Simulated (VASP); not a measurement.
# MgS (R3m) in VASP: notebook

Runs on MgS. Level: PBEsol. Tasks: single point.

Program: VASP 6.6.1. These are calculated values, not measurements. Logs are shortened: lines on timing, memory, paths and dates and some standing lists are left out, and cuts for length are marked.

## (1) The structure

The structure is trigonal, space group R3m (No. 160). Conventional cell: a = 4.059 Å, b = 4.059 Å, c = 9.663 Å, α = 90.00°, β = 90.00°, γ = 120.00°. Mg (site symmetry 3m) has 4 S at 2.45 to 2.47 Å as nearest neighbours. Around S (site symmetry 3m) lie 4 Mg at 2.45 to 2.47 Å.

The cell was built by a generator and needn't be a form met in nature.

## (2) Single point, PBEsol

File INCAR:

```
PREC     = Accurate       # precision mode
ENCUT    = 520            # plane-wave cutoff, eV
EDIFF    = 1E-7           # SCF threshold, eV
ISMEAR   = 0              # smearing method
SIGMA    = 0.01           # smearing width, eV
LREAL    = F              # projectors in reciprocal space
LASPH    = T              # aspherical terms in the spheres
NELM     = 100            # most SCF steps
ALGO     = Normal         # electronic algorithm
ISIF     = 2              # what is computed and relaxed
LWAVE    = F              # write WAVECAR
LCHARG   = T              # write CHGCAR
GGA      = PS             # functional
LELF     = T              # ELF
LVHAR    = T            
NBANDS   = 21             # bands
```

File KPOINTS:

```
regular mesh
0
Gamma
  6 6 4
```

File POSCAR:

```
MgS
1.0
    4.0590000000      0.0000000000      0.0000000000
   -2.0295000000      3.5151971140      0.0000000000
    0.0000000000      0.0000000000      9.6630420704
Mg S
3 3
Direct
    0.0000000000      0.0000000000     -0.0017743384
    0.3333333333      0.6666666667      0.3315589950
    0.6666666667      0.3333333333      0.6648923283
    0.0000000000      0.0000000000      0.2517743384
    0.3333333333      0.6666666667      0.5851076717
    0.6666666667      0.3333333333      0.9184410050
```

Potentials or basis: VASP PAW PBE potentials, release 64 (Mg, S).

Command:

```sh
$ cat potpaw_PBE.64/Mg/POTCAR potpaw_PBE.64/S/POTCAR > POTCAR
$ mpirun -np 1 vasp_std > vasp.out
```

OUTCAR:

```text
PREC = Accurate
   ENCUT = 520
   EDIFF = 1E-7
   ISMEAR = 0
   LREAL = F
   LASPH = T
   NELM = 100
   ISIF = 2
   GGA = PS

 ion  position               nearest neighbor table
   1  0.000  0.000  0.998-   4 2.45   6 2.47   6 2.47   6 2.47
   2  0.333  0.667  0.332-   5 2.45   4 2.47   4 2.47   4 2.47
   3  0.667  0.333  0.665-   6 2.45   5 2.47   5 2.47   5 2.47
   4  0.000  0.000  0.252-   1 2.45   2 2.47   2 2.47   2 2.47
   5  0.333  0.667  0.585-   2 2.45   3 2.47   3 2.47   3 2.47
   6  0.667  0.333  0.918-   3 2.45   1 2.47   1 2.47   1 2.47

  LATTYP: Found a hexagonal cell.
 ALAT       =     4.0590000000
 C/A-ratio  =     2.3806459893

  Lattice vectors:

 A1 = (   4.0590000000,   0.0000000000,   0.0000000000)
 A2 = (  -2.0295000000,   3.5151971140,   0.0000000000)
 A3 = (   0.0000000000,   0.0000000000,   9.6630420704)

Analysis of symmetry for initial positions (statically):
=====================================================================
 Subroutine PRICEL returns following result:

  LATTYP: Found a trigonal (rhomboedric) cell.
 ALAT       =     3.9833099716
 COS(alpha) =     0.4808176740

  Lattice vectors:

 A1 = (   2.0294999996,   1.1717323716,  -3.2210140222)
 A2 = (   0.0000000002,  -2.3434647428,  -3.2210140241)
 A3 = (  -2.0294999998,   1.1717323712,  -3.2210140241)

   3 primitive cells build up your supercell.

 Routine SETGRP: Setting up the symmetry group for a
 hexagonal supercell.

 Subroutine GETGRP returns: Found  6 space group operations
 (whereof  6 operations were pure point group operations)
 out of a pool of 24 trial point group operations.

The static configuration has the point symmetry C_3v.

Analysis of symmetry for dynamics (positions and initial velocities):
=====================================================================
 Subroutine PRICEL returns following result:

  LATTYP: Found a trigonal (rhomboedric) cell.
 ALAT       =     3.9833099716
 COS(alpha) =     0.4808176740

  Lattice vectors:

 A1 = (   2.0294999996,   1.1717323716,  -3.2210140222)
 A2 = (   0.0000000002,  -2.3434647428,  -3.2210140241)
 A3 = (  -2.0294999998,   1.1717323712,  -3.2210140241)

   3 primitive cells build up your supercell.

 Routine SETGRP: Setting up the symmetry group for a
 hexagonal supercell.

 Subroutine GETGRP returns: Found  6 space group operations
 (whereof  6 operations were pure point group operations)
 out of a pool of 24 trial point group operations.

The dynamic configuration has the point symmetry C_3v.

 Subroutine INISYM returns: Found  6 space group operations
 (whereof  6 operations are pure point group operations),
 and found     3 'primitive' translations

----------------------------------------------------------------------------------------

                                     Primitive cell

  volume of cell :      45.9580

  direct lattice vectors                    reciprocal lattice vectors
     2.029500000  1.171732372 -3.221014022     0.246366100  0.142239534 -0.103487079
     0.000000000 -2.343464743 -3.221014024     0.000000000 -0.284479068 -0.103487079
    -2.029500000  1.171732371 -3.221014024    -0.246366100  0.142239534 -0.103487079

  length of vectors
     3.983309972  3.983309973  3.983309973     0.302717551  0.302717551  0.302717551

  position of ions in fractional coordinates (direct lattice)
     0.001774338  0.001774338  0.001774338
     0.748225662  0.748225662  0.748225662

  ion indices of the primitive-cell ions
   primitive index   ion index
                 1           1
                 2           4

----------------------------------------------------------------------------------------

 KPOINTS: regular mesh

Automatic generation of k-mesh.
 Grid dimensions read from file:
 generate k-points for:    6    6    4

 Generating k-lattice:

  Cartesian coordinates                     Fractional coordinates (reciprocal lattice)
     0.041061017  0.023706589  0.000000000     0.166666667  0.000000000  0.000000000
     0.000000000  0.047413178  0.000000000     0.000000000  0.166666667  0.000000000
     0.000000000  0.000000000  0.025871770     0.000000000  0.000000000  0.250000000

  Length of vectors
     0.047413178  0.047413178  0.025871770

  Shift w.r.t. Gamma in fractional coordinates (k-lattice)
     0.000000000  0.000000000  0.000000000

 Subroutine IBZKPT returns following result:
 ===========================================

 Found     24 irreducible k-points:

 Following reciprocal coordinates:
            Coordinates               Weight
  0.000000  0.000000  0.000000      1.000000
  0.166667 -0.000000  0.000000      6.000000
  0.333333  0.000000  0.000000      6.000000
  0.500000 -0.000000  0.000000      3.000000
  0.166667  0.166667  0.000000      6.000000
  0.333333  0.166667  0.000000     12.000000
[... 16 lines left out ...]
  0.333333  0.166667  0.500000     12.000000
  0.333333  0.333333  0.500000      2.000000
   k-points           NKPTS =     24   k-points in BZ     NKDIM =     24   number of bands    NBANDS=     21
   number of dos      NEDOS =    301   number of ions     NIONS =      6
   total plane-waves  NPLWV =  64800
   dimension x,y,z NGX =    30 NGY =   30 NGZ =   72
   dimension x,y,z NGXF=    60 NGYF=   60 NGZF=  144
   ions per type =               3   3
   NGX,Y,Z   is equivalent  to a cutoff of  12.29, 12.29, 12.39 a.u.
   NGXF,Y,Z  is equivalent  to a cutoff of  24.57, 24.57, 24.77 a.u.
 SYSTEM =  unknown system
   PREC   = accura    normal or accurate (medium, high low for compatibility)
   ISTART =      0    job   : 0-new  1-cont  2-samecut
   ICHARG =      2    charge: 1-file 2-atom 10-const
   ISPIN  =      1    spin polarized calculation?
   LNONCOLLINEAR =      F non collinear calculations
   LSORBIT =      F    spin-orbit coupling
   LASPH  =      T    aspherical Exc in radial PAW
   ENCUT  =  520.0 eV  38.22 Ry    6.18 a.u.   7.55  7.55 17.97*2*pi/ulx,y,z
   NELM   =    100;   NELMIN=  2; NELMDL= -5     # of ELM steps
   EDIFF  = 0.1E-06   stopping-criterion for ELM
   LREAL  =      F    real-space projection
   EDIFFG = 0.1E-05   stopping-criterion for IOM
   NSW    =      0    number of steps for IOM
   IBRION =     -1    ionic relax: 0-MD 1-quasi-New 2-CG
   NFREE  =      0    steps in history (QN), initial steepest desc. (CG)
   ISIF   =      2    stress and relaxation
   ISYM   =      2    0-nonsym 1-usesym 2-fastsym
   POTIM  = 0.5000    time-step for ionic-motion
   TEBEG  =    0.0;   TEEND  =   0.0 temperature during run
   PSTRESS=    0.0 pullay stress
   NELECT =      24.0000    total number of electrons
   NUPDOWN=      -1.0000    fix difference up-down
   EMIN   =  10.00;   EMAX   =-10.00  energy-range for DOS
   EFERMI =   0.00;   METHOD = LEGACY
   ISMEAR =     0;   SIGMA  =   0.01  broadening in eV -4-tet -1-fermi 0-gaus
   EFERMI_NEDOS =   21; number of points for ismear=-14 and -15
   IALGO  =     38    algorithm
   IMIX   =      4    mixing-type and parameters
     AMIX     =   0.40;   BMIX     =  1.00
     AMIX_MAG =   1.60;   BMIX_MAG =  1.00
  volume/ion in A,a.u.               =      22.98       155.07
  Fermi-wavevector in a.u.,A,eV,Ry     =   0.914080  1.727361 11.368251  0.835543
  Thomas-Fermi vector in A             =   2.038666
   LORBIT       =      0    0 simple, 1 ext, 2 COOP (PROOUT), +10 PAW based schemes
   GGA     = PS    functional components
   LHFCALC =     F    Hartree Fock is set to
   AEXX    =    0.0000 exact exchange contribution
   IVDW    =     0    specifies the selected vdW correction
   LEPSILON=     F    determine dielectric tensor
   LRPA    =     F    only Hartree local field effects (RPA)
 non-spin polarized calculation
 Gauss-broadening in eV      SIGMA  =   0.01
  energy-cutoff  :      520.00
  volume of cell :      137.87
 maximum number of plane-waves:      3737
   NGX = 15   NGY = 15   NGZ = 35

 number of electron      24.0000002 magnetization

 Free energy of the ion-electron system (eV)
  ---------------------------------------------------
  ext. energy  EPLUGINS =         0.00000000
  ---------------------------------------------------
  free energy    TOTEN  =       -26.73032023 eV

  energy without entropy =      -26.73032023  energy(sigma->0) =      -26.73032023

 E-fermi :   1.1056     XC(G=0):  -8.5282

 val. band max:        1.0293097548   @ k =   0.0000   0.0000   0.0000
 cond. band min:       4.1472448570   @ k =   0.0000   0.0000   0.0000
 fundamental gap:      3.1179351022
 Fermi energy:         1.1056280481

 k-point     1 :       0.0000    0.0000    0.0000
  band No.  band energies     occupation
      1     -10.3024      2.00000
      2      -9.7870      2.00000
      3      -9.7870      2.00000
      4      -1.5456      2.00000
      5      -1.5456      2.00000
      6       0.5926      2.00000
[... 13 lines left out ...]
     20       8.6408      0.00000
     21       8.6408      0.00000

 k-point     2 :       0.1667   -0.0000    0.0000
  band No.  band energies     occupation
      1     -10.1717      2.00000
      2      -9.7065      2.00000
      3      -9.7003      2.00000
      4      -1.4911      2.00000
      5      -1.4766      2.00000
      6      -0.1108      2.00000
[... 13 lines left out ...]
     20       8.8713      0.00000
     21       8.9782      0.00000

 k-point     3 :       0.3333    0.0000    0.0000
  band No.  band energies     occupation
      1      -9.8588      2.00000
      2      -9.5654      2.00000
      3      -9.5119      2.00000
      4      -1.7213      2.00000
      5      -1.6590      2.00000
      6      -1.3192      2.00000
[... 13 lines left out ...]
     20       9.1640      0.00000
     21       9.2105      0.00000
[... 457 lines left out ...]
 k-point    23 :       0.3333    0.1667    0.5000
  band No.  band energies     occupation
      1      -9.6221      2.00000
      2      -9.5603      2.00000
      3      -9.4099      2.00000
      4      -1.9665      2.00000
      5      -1.5814      2.00000
      6      -1.4915      2.00000
[... 13 lines left out ...]
     20       9.1760      0.00000
     21       9.3564      0.00000

 k-point    24 :       0.3333    0.3333    0.5000
  band No.  band energies     occupation
      1      -9.4720      2.00000
      2      -9.4720      2.00000
      3      -9.4720      2.00000
      4      -1.6577      2.00000
      5      -1.6577      2.00000
      6      -1.6577      2.00000
[... 13 lines left out ...]
     20       9.1454      0.00000
     21       9.1454      0.00000

------------------------ aborting loop because EDIFF is reached ----------------------------------------

  FORCE on cell =-STRESS in cart. coord.  units (eV):
  Direction    XX          YY          ZZ          XY          YZ          ZX
  --------------------------------------------------------------------------------------
  -------------------------------------------------------------------------------------
  Total       -1.4271185     -1.4271185     -0.0452472      0.0000000      0.0000000      0.0000000
  in kB      -16.5839518    -16.5839518     -0.5257990      0.0000000      0.0000000      0.0000000
  external PRESSURE =     -11.2312342 kB  Pullay stress =       0.0000000 kB

 VOLUME and BASIS-vectors are now :
 -----------------------------------------------------------------------------
  energy-cutoff  :      520.00
  volume of cell :      137.87
      direct lattice vectors                 reciprocal lattice vectors
     4.059000000  0.000000000  0.000000000     0.246366100  0.142239534  0.000000000
    -2.029500000  3.515197114  0.000000000     0.000000000  0.284479068  0.000000000
     0.000000000  0.000000000  9.663042070     0.000000000  0.000000000  0.103487079

 POSITION                                       TOTAL-FORCE (eV/Angst)
 -----------------------------------------------------------------------------------
      0.00000      0.00000      9.64590        -0.000000     -0.000000     -0.008299
     -0.00000      2.34346      3.20387        -0.000000     -0.000000     -0.008299
      2.02950      1.17173      6.42488        -0.000000     -0.000000     -0.008299
      0.00000      0.00000      2.43291         0.000000      0.000000      0.008299
     -0.00000      2.34346      5.65392         0.000000      0.000000      0.008299
      2.02950      1.17173      8.87493         0.000000      0.000000      0.008299
 -----------------------------------------------------------------------------------
    total drift:                               -0.000000      0.000000     -0.000112

  FREE ENERGIE OF THE ION-ELECTRON SYSTEM (eV)
  ---------------------------------------------------
  free  energy   TOTEN  =       -26.7303202303 eV

  energy  without entropy=      -26.7303202303  energy(sigma->0) =      -26.73032023
```

It took 87 s on 1 thread of Intel Xeon Platinum 8488C (Sapphire Rapids), shared host; peak memory 0.25 GiB.

Results:

| Item | Value |
| --- | --- |
| Free energy | -26.7303 eV |
| Pressure | -1.1 GPa |
| Largest force | 0.008 eV/Å |
| Band gap on the k mesh | 3.12 eV |

Forces on the atoms (eV/Å):
```
Mg   0.000  0.000 -0.008
Mg   0.000  0.000 -0.008
Mg   0.000  0.000 -0.008
S    0.000  0.000  0.008
S    0.000  0.000  0.008
S    0.000  0.000  0.008
```

Stress tensor (GPa, compression positive):
```
-1.66  0.00  0.00
 0.00 -1.66  0.00
 0.00  0.00 -0.05
```

Levels at points of the mesh, in eV from the valence-band top:
```csv
k point,band 9,band 10,band 11,band 12,band 13,band 14,band 15,band 16
"(0.00, 0.00, 0.00)",-0.44,-0.15,-0.15,0.00,3.12,4.76,4.76,7.57
"(0.50, 0.00, 0.00)",-1.00,-1.00,-0.67,-0.67,3.61,5.41,5.41,5.43
"(0.00, 0.00, 0.50)",-0.26,-0.26,-0.26,-0.26,4.12,4.12,4.73,7.26
"(0.50, 0.00, 0.50)",-1.05,-1.05,-0.44,-0.36,4.30,4.30,4.88,6.26
```

Caveat: the PAW data sets were made with another functional, which shifts forces and pressure a little. A k mesh can miss the band edges.

## (3) Single point, PBEsol

This run uses another cell than the first one, of 23.36 Å³/atom, 1.017 times its volume.

File INCAR:

```
SYSTEM = MgS
PREC     = Accurate       ! precision mode
ENCUT    = 520            ! plane-wave cutoff, eV
EDIFF    = 1E-6           ! SCF threshold, eV
ISMEAR   = 0              ! smearing method
SIGMA    = 0.01           ! smearing width, eV
LREAL    = .FALSE.        ! projectors in reciprocal space
LASPH    = .TRUE.         ! aspherical terms in the spheres
NELM     = 80             ! most SCF steps
ALGO     = Normal         ! electronic algorithm
ISIF     = 2              ! what is computed and relaxed
LWAVE    = .FALSE.        ! write WAVECAR
LCHARG   = .FALSE.        ! write CHGCAR
GGA      = PS             ! functional
NBANDS   = 21             ! bands
```

File KPOINTS:

```
regular mesh
0
G
  6 6 4
  0 0 0
```

File POSCAR:

```
MgS
1.0
    4.0590000000      0.0000000000      0.0000000000
   -2.0295000000      3.5151971140      0.0000000000
    0.0000000000      0.0000000000      9.8238371192
Mg S
3 3
Direct
    0.0000000000      0.0000000000      0.0000000000
    0.3333333333      0.6666666667      0.3333333333
    0.6666666667      0.3333333333      0.6666666667
    0.0000000000      0.0000000000      0.2500000000
    0.3333333333      0.6666666667      0.5833333333
    0.6666666667      0.3333333333      0.9166666667
```

Potentials or basis: VASP PAW PBE potentials, release 64 (Mg, S).

Command:

```sh
$ cat potpaw_PBE.64/Mg/POTCAR potpaw_PBE.64/S/POTCAR > POTCAR
$ mpirun -np 1 vasp_std > vasp.out
```

It took 83 s on 1 thread of Intel Xeon Platinum 8488C (Sapphire Rapids), shared host; peak memory 0.27 GiB.

Results (log left out):

```
Free energy            : -26.7176 eV
Pressure               : -1.9 GPa
Largest force          : 0.075 eV/Å
Band gap on the k mesh : 3.13 eV
```

Forces in eV/Å, atoms in the order of the input:
```
Mg   0.000  0.000 -0.075
Mg   0.000  0.000 -0.075
Mg   0.000  0.000 -0.075
S    0.000  0.000  0.075
S    0.000  0.000  0.075
S    0.000  0.000  0.075
```

Stress tensor (GPa, compression positive):
```
-2.32  0.00  0.00
 0.00 -2.32  0.00
 0.00  0.00 -1.19
```

Levels at points of the mesh, in eV from the valence-band top:
```
           k point  band 9  band 10  band 11  band 12  band 13  band 14  band 15  band 16
(0.00, 0.00, 0.00)   -0.30    -0.03    -0.03     0.00     3.13     4.83     4.83     7.71
(0.50, 0.00, 0.00)   -0.94    -0.94    -0.55    -0.55     3.71     5.46     5.46     5.48
(0.00, 0.00, 0.50)   -0.13    -0.13    -0.13    -0.13     4.13     4.13     4.82     7.42
(0.50, 0.00, 0.50)   -0.91    -0.91    -0.34    -0.33     4.41     4.41     4.88     6.24
```

Caveat: the PAW data sets were made with another functional, which shifts forces and pressure a little.
